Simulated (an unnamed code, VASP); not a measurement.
# Cross-check of InSe between VASP and the unnamed code, part 2 of 2

Aim: how closely do two programs agree when they are given the same cell, functional and k mesh? The cell is taken from a series of runs on this material, whose earlier steps may have relaxed, scaled, displaced or heated it; both programs get it as it stands.

VASP 6.6.1 and the unnamed code.

So far: Starting point; VASP: zone-centre phonons, PBEsol.

**2. VASP: zone-centre phonons, PBEsol (continued)**

Level of this step: PBEsol; plane waves and PAW (In_d, Se) (VASP).

Numbers of over 12 decimals in the logs are rounded to 6 here.

OUTCAR, selected parts (step 2):

```text
ion  position               nearest neighbor table
   1  0.333  0.667  0.363-   3 2.66   3 2.66   3 2.66   2 2.78
   2  0.333  0.667  0.282-   4 2.66   4 2.66   4 2.66   1 2.78
   3  0.667  0.333  0.400-   1 2.66   1 2.66   1 2.66
   4  0.667  0.333  0.246-   2 2.66   2 2.66   2 2.66

  LATTYP: Found a hexagonal cell.
 ALAT       =     4.0760077845
 C/A-ratio  =     8.3660193510

 Subroutine GETGRP returns: Found 12 space group operations
 (whereof  6 operations were pure point group operations)

The static configuration has the point symmetry C_3v.
 The point group associated with its full space group is D_3h.

 Found     12 irreducible k-points:

   k-points           NKPTS =     12   k-points in BZ     NKDIM =     12   number of bands    NBANDS=     25

   dimension x,y,z NGX =    30 NGY =   30 NGZ =  250
   dimension x,y,z NGXF=    60 NGYF=   60 NGZF=  500

   ENCUT  =  500.0 eV  36.75 Ry    6.06 a.u.   7.43  7.43 62.17*2*pi/ulx,y,z

   NELECT =      38.0000    total number of electrons

 k-points in reciprocal lattice and weights: Automatic mesh
   0.00000000  0.00000000  0.00000000       0.012
   0.11111111  0.00000000  0.00000000       0.074
   0.22222222  0.00000000  0.00000000       0.074
   0.33333333  0.00000000  0.00000000       0.074
   0.44444444  0.00000000  0.00000000       0.074
   0.11111111  0.11111111  0.00000000       0.074
   0.22222222  0.11111111  0.00000000       0.148
   0.33333333  0.11111111  0.00000000       0.148
   0.44444444  0.11111111  0.00000000       0.074
   0.22222222  0.22222222  0.00000000       0.074
   0.33333333  0.22222222  0.00000000       0.148
   0.33333333  0.33333333  0.00000000       0.025

 average (electrostatic) potential at core
       1-104.0314       2-104.0314       3 -61.0256       4 -61.0256

  Total       -1.1116744     -1.1116744      0.0233546      0.0000000      0.0000000      0.0000000
  in kB       -3.6302260     -3.6302260      0.0762654      0.0000000      0.0000000      0.0000000
  external PRESSURE =      -2.3947289 kB  Pullay stress =       0.0000000 kB

  energy-cutoff  :      500.00
  volume of cell :      490.63
      direct lattice vectors                 reciprocal lattice vectors
     4.076007784  0.000000000  0.000000000     0.245338099  0.141646017  0.000000000
    -2.038003892  3.529926287  0.000000000     0.000000000  0.283292035  0.000000000
     0.000000000  0.000000000 34.099960000     0.000000000  0.000000000  0.029325548

 POSITION                                       TOTAL-FORCE (eV/Angst)
 -----------------------------------------------------------------------------------
     -0.00000      2.35328     12.38905         0.000000     -0.000000     -0.018720
     -0.00000      2.35328      9.61095         0.000000     -0.000000      0.018720
      2.03800      1.17664     13.62741        -0.000000      0.000000      0.018956
      2.03800      1.17664      8.37259        -0.000000      0.000000     -0.018956
 -----------------------------------------------------------------------------------
    total drift:                                0.000001      0.000000     -0.000024

 Eigenvectors and eigenvalues of the dynamical matrix
 ----------------------------------------------------

   1 f  =    6.567045 THz    41.261959 2PiTHz  219.053034 cm-1    27.159103 meV
             X         Y         Z           dx          dy          dz
     -0.000000  2.353284 12.389047     0.000000    0.000000    0.598669
     -0.000000  2.353284  9.610953     0.000000    0.000000   -0.598669
      2.038004  1.176642 13.627414    -0.000000   -0.000000   -0.376292
      2.038004  1.176642  8.372586    -0.000000   -0.000000    0.376292

   2 f  =    5.690527 THz    35.754637 2PiTHz  189.815559 cm-1    23.534119 meV
             X         Y         Z           dx          dy          dz
     -0.000000  2.353284 12.389047     0.000000   -0.000000    0.451654
     -0.000000  2.353284  9.610953     0.000000   -0.000000    0.451654
      2.038004  1.176642 13.627414    -0.000000    0.000000   -0.544067
      2.038004  1.176642  8.372586    -0.000000    0.000000   -0.544067

   3 f  =    5.084734 THz    31.948324 2PiTHz  169.608457 cm-1    21.028759 meV
             X         Y         Z           dx          dy          dz
     -0.000000  2.353284 12.389047    -0.320135    0.319320    0.000000
     -0.000000  2.353284  9.610953    -0.320135    0.319320    0.000000
      2.038004  1.176642 13.627414     0.384904   -0.383924   -0.000000
      2.038004  1.176642  8.372586     0.384904   -0.383924   -0.000000

   4 f  =    5.084734 THz    31.948324 2PiTHz  169.608457 cm-1    21.028759 meV
             X         Y         Z           dx          dy          dz
     -0.000000  2.353284 12.389047    -0.319320   -0.320135   -0.000000
     -0.000000  2.353284  9.610953    -0.319320   -0.320135   -0.000000
      2.038004  1.176642 13.627414     0.383924    0.384904    0.000000
      2.038004  1.176642  8.372586     0.383924    0.384904    0.000000

   5 f  =    4.958207 THz    31.153334 2PiTHz  165.387986 cm-1    20.505488 meV
             X         Y         Z           dx          dy          dz
     -0.000000  2.353284 12.389047     0.309678   -0.308885    0.000000
     -0.000000  2.353284  9.610953    -0.309678    0.308885    0.000000
      2.038004  1.176642 13.627414    -0.393370    0.392364   -0.000000
      2.038004  1.176642  8.372586     0.393370   -0.392364   -0.000000

   6 f  =    4.958207 THz    31.153334 2PiTHz  165.387986 cm-1    20.505488 meV
             X         Y         Z           dx          dy          dz
     -0.000000  2.353284 12.389047    -0.308885   -0.309678    0.000000
     -0.000000  2.353284  9.610953     0.308885    0.309678    0.000000
      2.038004  1.176642 13.627414     0.392364    0.393370   -0.000000
      2.038004  1.176642  8.372586    -0.392364   -0.393370   -0.000000

   7 f  =    3.114388 THz    19.568279 2PiTHz  103.884813 cm-1    12.880069 meV
             X         Y         Z           dx          dy          dz
     -0.000000  2.353284 12.389047    -0.000000   -0.000000   -0.376292
     -0.000000  2.353284  9.610953     0.000000   -0.000000    0.376292
      2.038004  1.176642 13.627414     0.000000    0.000000   -0.598669
      2.038004  1.176642  8.372586     0.000000    0.000000    0.598669

   8 f  =    1.112545 THz     6.990325 2PiTHz   37.110501 cm-1     4.601114 meV
             X         Y         Z           dx          dy          dz
     -0.000000  2.353284 12.389047     0.393359   -0.392375    0.000000
     -0.000000  2.353284  9.610953    -0.393359    0.392375    0.000000
      2.038004  1.176642 13.627414     0.309669   -0.308894    0.000000
      2.038004  1.176642  8.372586    -0.309669    0.308894    0.000000

   9 f  =    1.112545 THz     6.990325 2PiTHz   37.110501 cm-1     4.601114 meV
             X         Y         Z           dx          dy          dz
     -0.000000  2.353284 12.389047    -0.392375   -0.393359    0.000000
     -0.000000  2.353284  9.610953     0.392375    0.393359    0.000000
      2.038004  1.176642 13.627414    -0.308894   -0.309669    0.000000
      2.038004  1.176642  8.372586     0.308894    0.309669    0.000000

  10 f/i=    0.002957 THz     0.018582 2PiTHz    0.098649 cm-1     0.012231 meV
             X         Y         Z           dx          dy          dz
     -0.000000  2.353284 12.389047    -0.000000    0.000000    0.544067
     -0.000000  2.353284  9.610953    -0.000000    0.000000    0.544067
      2.038004  1.176642 13.627414    -0.000000    0.000000    0.451654
      2.038004  1.176642  8.372586    -0.000000    0.000000    0.451654

  11 f/i=    0.007397 THz     0.046475 2PiTHz    0.246730 cm-1     0.030591 meV
             X         Y         Z           dx          dy          dz
     -0.000000  2.353284 12.389047    -0.361463   -0.406071    0.000000
     -0.000000  2.353284  9.610953    -0.361463   -0.406071    0.000000
      2.038004  1.176642 13.627414    -0.300638   -0.337740    0.000000
      2.038004  1.176642  8.372586    -0.300638   -0.337740    0.000000

  12 f/i=    0.007397 THz     0.046475 2PiTHz    0.246730 cm-1     0.030591 meV
             X         Y         Z           dx          dy          dz
     -0.000000  2.353284 12.389047     0.406071   -0.361463    0.000000
     -0.000000  2.353284  9.610953     0.406071   -0.361463    0.000000
      2.038004  1.176642 13.627414     0.337740   -0.300638    0.000000
      2.038004  1.176642  8.372586     0.337740   -0.300638    0.000000

 ELASTIC MODULI CONTR FROM IONIC RELAXATION (kBar)
 Direction    XX          YY          ZZ          XY          YZ          ZX
 --------------------------------------------------------------------------------
 XX         -73.4705    -34.0065    -55.6226      0.0000     -0.0000     -0.0000
 YY         -34.0065    -73.4705    -55.6226      0.0000      0.0000     -0.0000
 ZZ         -55.6226    -55.6226   -199.3166      0.0000     -0.0000     -0.0000
 XY           0.0000      0.0000      0.0000    -19.7320     -0.0000      0.0000
 YZ          -0.0000      0.0000     -0.0000     -0.0000    -67.7713      0.0000
 ZX          -0.0000     -0.0000     -0.0000     -0.0000      0.0000    -83.9223
 --------------------------------------------------------------------------------
```

**3. The unnamed code: zone-centre phonons, PBEsol**

The unnamed code runs on its PAW soft_1 files.

The same cell, functional and mesh now go to the unnamed code, which takes its cutoff from its data sets.

File input.yaml:

```yaml
crystal:
  lattice:
    - [4.0760077845, 0.0, 0.0]
    - [-2.0380038923, 3.5299262874, 0.0]
    - [0.0, 0.0, 34.09996]
  atoms:
    - { symbol: In, position: [0.3333333333, 0.6666666667, 0.3633155868] }
    - { symbol: In, position: [0.3333333333, 0.6666666667, 0.2818464603] }
    - { symbol: Se, position: [0.6666666667, 0.3333333333, 0.3996313773] }
    - { symbol: Se, position: [0.6666666667, 0.3333333333, 0.2455306698] }
  periodic: [true, true, false]
kpoints:
  mp_grid: { grid: [9, 9, 1] }
hamiltonian:
  xc: pbesol
  pseudopotentials: { kind: paw, paw: { folder: soft_1 }, xc_functional: pbe }
scf:
  occupations: { method: fixed }
output:
  eigenvalues: true
phonons:
  method: dfpt
```

Launch:

```sh
dft run input.yaml --threads 4 --pin off --max-ram 16384MiB --backend cpu --events-out ev --progress --plain --runs-dir out
```

The log of the run:

```text
Warning: crystal.symmetry: narrowed to the stabiliser of the run's FFT grids — unitary ops 12 → 6. A phonons.method: dfpt run fills in the rows of the dynamical matrix that it does not solve by its symmetry operations, which is exact only for operations that map its FFT grids onto themselves: filled in by any other, the frequencies could depend on the order in which like atoms are typed, or, by more than the grids' own error, on where the crystal sits among the grids' points. Excluded: 6 operations. The run can therefore solve more perturbations, solve them on more k-points, or both, and cost more. [rest of the remark cut]
Engine: dft, aarch64-unknown-linux-gnu
Pseudopotentials: kind: paw
Pseudopotential: In, paw, valence charge 13, recommended cutoff 420 eV (normal), soft_1/In.paw
Pseudopotential: Se, paw, valence charge 16, recommended cutoff 420 eV (normal), soft_1/Se.paw
Functional definition: PBEsol
  exchange = pbesol_x
  correlation = pbesol_c
Crystal: 4 atoms, lattice volume = 490.630 Å³
Basis set: ecut = 420 eV, 9557 PW (Γ), exchange–correlation on 60×60×480 points (8 copies of the dense FFT grid, shifted against one another)
Bands: 35, of which v1, the nominal top of the filled ones, is band 29 counted from 1 (28 counted from 0)
Symmetry: 12 space group operations
k-points: 25 of 81 (irreducible under 2 space group operations, time reversal used)
Non-local potential: In, projectors of the file, l = 0: 2, l = 1: 2, l = 2: 2, l = 3: 1
Non-local potential: Se, projectors of the file, l = 0: 2, l = 1: 2, l = 2: 3, l = 3: 1
PAW form: soft (Blöchl's): semilocal exchange-correlation on the pseudo side does not see the compensation charge
PAW frozen core: In, regenerated for the run's functional, and the local potential with it (the file was generated under x = pbe(κ = 0.804, μ = 0.219515), c = pbe(β = 0.066725))
PAW frozen core: Se, regenerated for the run's functional, and the local potential with it (the file was generated under x = pbe(κ = 0.804, μ = 0.219515), c = pbe(β = 0.066725))
PAW one-centre angular grid: In, 590 points (default); XC on 64 Gauss nodes
PAW one-centre angular grid: Se, 590 points (default); XC on 64 Gauss nodes
Initial density: superposition of atomic densities (neutral atoms: chi_scale 0, normalization atom)
Initial wavefunctions: pseudopotential atomic-orbital guess
Functional: x = pbesol(κ = 0.804, μ = 0.123457), c = pbesol(β = 0.046)
iter 1 solved again at ethr=3.02e-3 eV; its pass at ethr=3.10e-3 eV (dr2=1.75e0 eV) is discarded
SCF iter   1: F=—  HF=-21901.715612 eV  |F-HF|=—  |Δ(HF+E_count)|=         —  Δρ=1.41e-2  dr2=1.77e0  ethr=3.02e-3  ⟨swp⟩=1.0  Hψ=4653  notcnv=0  defer=86
preconditioner: auto → Resta (q_TF=auto, 1.911 Å⁻¹)  ε∞=1.6  [insulator: Δε(μ)=1.454 eV  Ē_g=13.502 eV  n_scr=62 (ndim 8)  ℏωp=10.3 eV  f_vac=0.735  ε∞_Penn≈1.6  vacuum switching on, ρ_ref=1.3e-2 e/Å³]
SCF iter   2: F=—  HF=-21901.319889 eV  |F-HF|=—  |Δ(HF+E_count)|=   3.96e-1  Δρ=7.19e-3  dr2=5.24e-1  ethr=3.02e-3  ⟨swp⟩=4.2  Hψ=1708  notcnv=0  defer=100
SCF iter   3: F=—  HF=-21901.252839 eV  |F-HF|=—  |Δ(HF+E_count)|=   6.70e-2  Δρ=3.95e-3  dr2=1.41e-1  ethr=9.04e-4  ⟨swp⟩=4.2  Hψ=1726  notcnv=0  defer=98
SCF iter   4: F=—  HF=-21901.234312 eV  |F-HF|=—  |Δ(HF+E_count)|=   1.85e-2  Δρ=1.63e-3  dr2=1.47e-2  ethr=2.43e-4  ⟨swp⟩=3.6  Hψ=1437  notcnv=0  defer=100
SCF iter   5: F=—  HF=-21901.232681 eV  |F-HF|=—  |Δ(HF+E_count)|=   1.63e-3  Δρ=3.69e-4  dr2=6.84e-4  ethr=2.53e-5  ⟨swp⟩=2.5  Hψ=1187  notcnv=0  defer=100
SCF iter   6: F=—  HF=-21901.232898 eV  |F-HF|=—  |Δ(HF+E_count)|=   2.17e-4  Δρ=1.17e-4  dr2=4.63e-5  ethr=1.18e-6  ⟨swp⟩=3.6  Hψ=2143  notcnv=0  defer=100
SCF iter   7: F=—  HF=-21901.232901 eV  |F-HF|=—  |Δ(HF+E_count)|=   2.98e-6  Δρ=3.54e-5  dr2=3.34e-6  ethr=7.99e-8  ⟨swp⟩=2.1  Hψ=1365  notcnv=0  defer=100
SCF iter   8: F=—  HF=-21901.232936 eV  |F-HF|=—  |Δ(HF+E_count)|=   3.51e-5  Δρ=1.04e-5  dr2=4.51e-7  ethr=5.75e-9  ⟨swp⟩=3.0  Hψ=1775  notcnv=0  defer=99
SCF iter   9: F=—  HF=-21901.232936 eV  |F-HF|=—  |Δ(HF+E_count)|=   3.04e-7  Δρ=3.08e-6  dr2=2.93e-8  ethr=7.78e-10  ⟨swp⟩=3.0  Hψ=1852  notcnv=0  defer=99
SCF iter  10: F=—  HF=-21901.232936 eV  |F-HF|=—  |Δ(HF+E_count)|=   9.74e-9  Δρ=5.21e-7  dr2=1.68e-9  ethr=5.05e-11  ⟨swp⟩=3.2  Hψ=1927  notcnv=0  defer=99
SCF iter  11: F=—  HF=-21901.232936 eV  |F-HF|=—  |Δ(HF+E_count)|=  2.18e-11  Δρ=1.67e-7  dr2=1.79e-10  ethr=2.90e-12  ⟨swp⟩=2.9  Hψ=1568  notcnv=0  defer=99
SCF iter  12: F=-21901.232936 eV  HF=-21901.232936 eV  |F-HF|=9.46e-11  |Δ(HF+E_count)|=  1.16e-10  Δρ=6.63e-8  dr2=3.67e-11  ethr=1.00e-12  ⟨swp⟩=25.5  Hψ=8188  notcnv=0
SCF 1 converged in 12 iterations: F = -21901.232936 eV  dr2 = 3.67e-11
  greatest PAW one-centre occupation: 1.000 electrons in one spin orbital (limit 2), on the Se atom at site 2 (counted from 0), in its partial waves of l = 2
DFPT response loops at Γ: preconditioner auto → none (the input reference at scf.mixing.eps_inf says where Resta's filter doesn't serve); β = 0.50; Broyden in place of MSR1
SCF converged after 12 iterations
Free energy (F): -21901.232936 eV
Harris-Foulkes:  -21901.232936 eV  (|F-HF|=9.46e-11)
Internal energy: -21901.232936 eV  (E = F + TS)
E sigma→0 (E₀):  -21901.232936 eV
Fermi energy:    -5.901630 eV
--- Per-component energies (eV) ---
  E_band       = -1637.599214
  E_kinetic    = 657.355685
  E_local      = -134870.157319  (includes V_loc(G=0)·N_el)
  E_nonlocal   = -48.222848
  E_hartree    = 66957.520756
  E_xc         = -451.021051
  E_vxc        = -357.876271  (∫ρ·V_xc dr)
  E_paw        = -12448.964670  (= ΣΔE_a)
  E_vpaw       = -933.738718  (= ΣTr[D̂ρ^β])
  E_aug_tail   = -0.000465  (compensation charges beyond the density's cutoff)
  E_ewald      = 58299.768265
  E_core_change = 2.488711  (= ΣΔE_core)
  E_smearing   = -0.000000  (= −TS)
  E_closure    = -0.000000  (closes the sum)
  Σ components = -21901.232936   (vs F -21901.232936, Δ=0.00e0)
--- Band table (eV; the first three rows and the last of 25) ---
  k-point 0: bands = [... 25 lower, -6.6176, -6.5339, -6.5339, -5.9752, -4.6022, -3.4392, -1.1620 (-1.1620°), -1.1620 (-1.1620°), ... 2 higher]
  k-point 1: bands = [... 25 lower, -7.1237, -6.7654, -6.6635, -5.9016, -3.9985, -2.8661, -1.7292 (-1.7292°), -1.0250 (-1.0250°), ... 2 higher]
  k-point 2: bands = [... 25 lower, -7.6661, -7.0998, -6.9605, -5.9553, -3.3962, -3.0434, -1.4506, -1.0633 (-1.0633°), ... 2 higher]
  k-point 24: bands = [... 25 lower, -8.3297, -8.0788, -7.4615, -6.4102, -2.9369, -2.9084, -1.9099, -0.6016, ... 2 higher]
  ° read free of the cell's end (the report's vacuum.weakly_bound_levels)
--- Phonons (Γ-DFPT): 8 representative perturbations + reference, on 25 of 81 k-points (Σ response iterations 32) ---
  ASR residual: 1.218e-4 → 0.000e0 eV/Å²; symmetrization residual: 6.865e-5 eV/Å²
  The last average, over the group as it would stand without the narrowing to the FFT grids, took up to 1.455e-5 eV/Å² of the zone centre's force constants
  ASR residual per site (eV/Å²): 5.03e-5 2.76e-5 9.94e-5 1.22e-4
  Γ frequencies (cm⁻¹): 0.00 0.00 0.00 36.25 36.25 103.84 164.94 164.94 169.10 169.10 189.84 218.66
  non-analytic LO–TO correction: not included (Born effective charges unavailable; polar crystals: no LO–TO splitting at Γ)
```

Wall time 2.2 min (4 threads of Arm Neoverse V1, shared host); peak memory 2 GiB.

**4. Differences**

Known differences besides the potentials themselves: fixed occupations in the unnamed code, narrow Gaussian smearing in VASP; the unnamed code cuts the interaction across the vacuum, VASP repeats the sheet without a dipole correction; the data sets hold 58 valence electrons in the unnamed code (on its PAW soft_1 files) and 38 in VASP; the cutoff is 420 eV in the unnamed code and 500 eV in VASP; the unnamed code makes its cores anew for this functional, VASP keeps those of its PBE data sets. Total energies have different zeros and are not compared.

The two programs side by side:

```csv
quantity,unnamed code,VASP,difference
optical mode 1 to 2 (cm⁻¹),36.2,37.1,-0.9
optical mode 3 (cm⁻¹),103.8,103.9,-0.04 %
optical mode 4 to 5 (cm⁻¹),164.9,165.4,-0.27 %
optical mode 6 to 7 (cm⁻¹),169.1,169.6,-0.30 %
optical mode 8 (cm⁻¹),189.8,189.8,+0.01 %
optical mode 9 (cm⁻¹),218.7,219.1,-0.18 %
```

Modes are paired by rising frequency, not by their patterns, so a pair may set unlike modes beside each other; they are those without the splitting of longitudinal modes. Where the cell holds vacuum, a pressure given here is an average over it and none of the material.

**5. What came out**

```yaml
r_m_s_difference_of_the_optical_zone_centre_modes_each_program_s_sorted_by_frequency_zone_centre_phonons_pbesol: 0.53 cm⁻¹
```

**Reading.** The r.m.s. difference of the optical zone-centre modes, each program's sorted by frequency is 0.53 cm⁻¹ (zone-centre phonons, PBEsol). The data sets hold unlike numbers of valence electrons (58 in the unnamed code and 38 in VASP), so part of the differences may come from the potentials. How closely two codes agree says nothing of how well the functional describes the real material.

[Lines on the potential files, build, host, timing and source positions are cut from VASP's logs without a mark.]

[Logs are printed without paths, hosts, clocks, repeated set-up lines and the standing remarks that a program may print on its own settings, such as how far it seeks lower states.]

[Hosts, paths, dates, database ids (printed as entryN), source tags and the programs' standing remarks are cut or masked in the printed files.]

[VASP runs that did not converge can be left out without a line of their own.]
